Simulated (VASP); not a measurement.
Output of a VASP run:

File OUTCAR:
```
 ion  position               nearest neighbor table
   1  0.000  0.000  0.000-   4 3.05   5 3.05   4 3.05   5 3.05   5 3.05   4 3.05
   2  0.333  0.667  0.367-   5 2.79   5 2.79   5 2.79   4 2.90   3 3.21   3 3.21   3 3.21
   3  0.667  0.333  0.633-   4 2.79   4 2.79   4 2.79   5 2.90   2 3.21   2 3.21   2 3.21
   4  0.333  0.667  0.776-   3 2.79   3 2.79   3 2.79   2 2.90   1 3.05   1 3.05   1 3.05
   5  0.667  0.333  0.224-   2 2.79   2 2.79   2 2.79   3 2.90   1 3.05   1 3.05   1 3.05
  LATTYP: Found a hexagonal cell.
 ALAT       =     4.5028936632
 C/A-ratio  =     1.5774898622
 Subroutine PRICEL returns:
 Original cell was already a primitive cell.
 Subroutine GETGRP returns: Found 12 space group operations
The static configuration has the point symmetry D_3d.
The dynamic configuration has the point symmetry D_3d.
 Subroutine INISYM returns: Found 12 space group operations
 Subroutine IBZKPT returns following result:
 Found    126 irreducible k-points:

 Following reciprocal coordinates:
            Coordinates               Weight
  0.000000  0.000000  0.000000      1.000000
  0.076923  0.000000  0.000000      6.000000
  0.153846 -0.000000  0.000000      6.000000
  0.230769 -0.000000  0.000000      6.000000
  0.307692 -0.000000  0.000000      6.000000
  0.384615 -0.000000  0.000000      6.000000
  0.461538 -0.000000  0.000000      6.000000
  0.076923  0.076923  0.000000      6.000000
  0.153846  0.076923  0.000000     12.000000
  0.230769  0.076923  0.000000     12.000000
  0.307692  0.076923  0.000000     12.000000
  0.384615  0.076923  0.000000     12.000000
  0.461538  0.076923  0.000000      6.000000
  0.153846  0.153846  0.000000      6.000000
  0.230769  0.153846  0.000000     12.000000
  0.307692  0.153846  0.000000     12.000000
  0.384615  0.153846  0.000000     12.000000
  0.230769  0.230769  0.000000      6.000000
  0.307692  0.230769  0.000000     12.000000
  0.384615  0.230769  0.000000      6.000000
  0.307692  0.307692  0.000000      6.000000
  0.000000  0.000000  0.142857      2.000000
  0.076923  0.000000  0.142857      6.000000
  0.000000  0.076923  0.142857      6.000000
  0.153846 -0.000000  0.142857      6.000000
  0.000000  0.153846  0.142857      6.000000
  0.230769 -0.000000  0.142857      6.000000
  0.000000  0.230769  0.142857      6.000000
  0.307692 -0.000000  0.142857      6.000000
  0.000000  0.307692  0.142857      6.000000
  0.384615 -0.000000  0.142857      6.000000
  0.000000  0.384615  0.142857      6.000000
  0.461538 -0.000000  0.142857      6.000000
  0.000000  0.461538  0.142857      6.000000
  0.076923  0.076923  0.142857     12.000000
  0.153846  0.076923  0.142857     12.000000
 -0.076923  0.230769  0.142857     12.000000
  0.230769  0.076923  0.142857     12.000000
 -0.076923  0.307692  0.142857     12.000000
  0.307692  0.076923  0.142857     12.000000
   k-points           NKPTS =    126   k-points in BZ     NKDIM =    126   number of bands    NBANDS=     36
   number of dos      NEDOS =   1001   number of ions     NIONS =      5
   total plane-waves  NPLWV =  43200
   dimension x,y,z NGX =    30 NGY =   30 NGZ =   48
   dimension x,y,z NGXF=    60 NGYF=   60 NGZF=   96
   ions per type =               3   2
   PREC   = accura    normal or accurate (medium, high low for compatibility)
   ISTART =      0    job   : 0-new  1-cont  2-samecut
   ICHARG =      2    charge: 1-file 2-atom 10-const
   ISPIN  =      1    spin polarized calculation?
   LNONCOLLINEAR =      F non collinear calculations
   LSORBIT =      F    spin-orbit coupling
   INIWAV =      1    electr: 0-lowe 1-rand  2-diag
   ENCUT  =  400.0 eV  29.40 Ry    5.42 a.u.   7.34  7.34 11.58*2*pi/ulx,y,z
   NELM   =    100;   NELMIN=  2; NELMDL= -5     # of ELM steps
   EDIFF  = 0.1E-06   stopping-criterion for ELM
   LREAL  =      F    real-space projection
   NLSPLINE    = F    spline interpolate recip. space projectors
   LMAXMIX     =    4 max onsite mixed and CHGCAR
   VOSKOWN=      0    Vosko Wilk Nusair interpolation
...
```

OSZICAR:
```
       N       E                     dE             d eps       ncg     rms          rms(c)
DAV:   1     0.295623129707E+02    0.29562E+02   -0.37857E+03  9096   0.271E+02
DAV:   2    -0.152923750563E+02   -0.44855E+02   -0.41323E+02 11032   0.603E+01
DAV:   3    -0.177570891653E+02   -0.24647E+01   -0.24284E+01 11116   0.132E+01
DAV:   4    -0.177805854629E+02   -0.23496E-01   -0.23489E-01 10844   0.148E+00
DAV:   5    -0.177808982396E+02   -0.31278E-03   -0.31277E-03 10740   0.181E-01    0.469E+00
DAV:   6    -0.172211928865E+02    0.55971E+00   -0.16809E-01 10028   0.134E+00    0.269E+00
DAV:   7    -0.170994899885E+02    0.12170E+00   -0.16434E-01 10816   0.114E+00    0.920E-01
DAV:   8    -0.170948349906E+02    0.46550E-02   -0.21656E-02  9696   0.393E-01    0.236E-01
DAV:   9    -0.170947717954E+02    0.63195E-04   -0.55495E-04 10932   0.859E-02    0.569E-02
DAV:  10    -0.170947287034E+02    0.43092E-04   -0.77492E-05 10320   0.278E-02    0.660E-02
DAV:  11    -0.170947316410E+02   -0.29375E-05   -0.90917E-06 10944   0.782E-03    0.684E-03
DAV:  12    -0.170947290451E+02    0.25959E-05   -0.27591E-06  9924   0.505E-03    0.107E-02
DAV:  13    -0.170947290959E+02   -0.50841E-07   -0.47753E-07 11100   0.174E-03
   1 F= -.17094729E+02 E0= -.17094729E+02  d E =-.521471E-20
 imaginary and real dielectric function
```

### OUTCAR
```
------------------------ aborting loop because EDIFF is reached ----------------------------------------
  FORCE on cell =-STRESS in cart. coord.  units (eV):
  Direction    XX          YY          ZZ          XY          YZ          ZX
  --------------------------------------------------------------------------------------
  Total       -0.0642680     -0.0642680      0.0565071      0.0000000      0.0000000      0.0000000
  in kB       -0.8255306     -0.8255304      0.7258413      0.0000000      0.0000000      0.0000000
  external PRESSURE =      -0.3084066 kB  Pullay stress =       0.0000000 kB
  volume of cell :      124.73
      direct lattice vectors                 reciprocal lattice vectors
     4.502893663  0.000000000  0.000000000     0.222079417  0.128217626  0.000000000
    -2.251446832  3.899619846  0.000000000     0.000000000  0.256435253  0.000000000
     0.000000000  0.000000000  7.103269104     0.000000000  0.000000000  0.140780250
 POSITION                                       TOTAL-FORCE (eV/Angst)
 -----------------------------------------------------------------------------------
      0.00000      0.00000      0.00000         0.000000      0.000000     -0.000000
     -0.00000      2.59975      2.60913         0.000000     -0.000000      0.011474
      2.25145      1.29987      4.49414        -0.000000      0.000000     -0.011474
     -0.00000      2.59975      5.51120         0.000000      0.000000      0.002544
      2.25145      1.29987      1.59207        -0.000000      0.000000     -0.002544
 -----------------------------------------------------------------------------------
    total drift:                               -0.000000     -0.000000      0.000000
  FREE ENERGIE OF THE ION-ELECTRON SYSTEM (eV)
  ---------------------------------------------------
  free  energy   TOTEN  =       -17.0947290959 eV

  energy  without entropy=      -17.0947290959  energy(sigma->0) =      -17.09472910

 plasma frequency squared (from intraband transitions) (eV^2)
  --------------------------------------------------------------------------------------
       0.000      -0.000       0.000
      -0.000       0.000       0.000
       0.000      -0.000       0.000

 plasma frequency squared (from interband transitions, int dw w eps(2)(w)) (eV^2)
  --------------------------------------------------------------------------------------
     178.362       0.000       0.000      -0.000      -0.000       0.000
       0.000       0.000     178.362       0.000       0.000       0.000
      -0.000      -0.000       0.000      -0.000     177.836       0.000
```
(Selected blocks of OUTCAR.)

### POSCAR
```
Mg3Sb2
1
    4.5028936632     0.0000000000     0.0000000000
   -2.2514468316     3.8996198455    -0.0000000000
    0.0000000000    -0.0000000000     7.1032691043
Mg Sb
3 2
Direct
  1.0000000000   0.0000000000   0.0000000000
  0.3333330000   0.6666670000   0.3673139335
  0.6666670000   0.3333330000   0.6326860665
  0.3333330000   0.6666670000   0.7758683426
  0.6666670000   0.3333330000   0.2241316574
```

Question: Reconstruct the remaining input files.

Answer: One answer among several that fit: the input of the run itself, LDA (Ceperley-Alder, Perdew-Zunger), plane waves, VASP's LDA PAW potentials (set 64).

File KPOINTS:
```
Automatic mesh
0
Gamma
13 13 7
0 0 0
```

### INCAR
```
ALGO = Normal
CSHIFT = 0.1
EDIFF = 1E-7
ENCUT = 400
ISMEAR = 0
LASPH = T
LCHARG = F
LMAXMIX = 4
LOPTICS = T
LREAL = F
LWAVE = F
NBANDS = 36
NEDOS = 1001
NELM = 100
PREC = Accurate
SIGMA = 0.01
SYSTEM = Mg3Sb2
```

POTCAR, in this order: Mg Sb (LDA.64 set). Program: vasp_std.

The structure comes from a computed database's Mg3Sb2 entry (P-3m1); how it stands against other phases isn't given here. It was relaxed first.
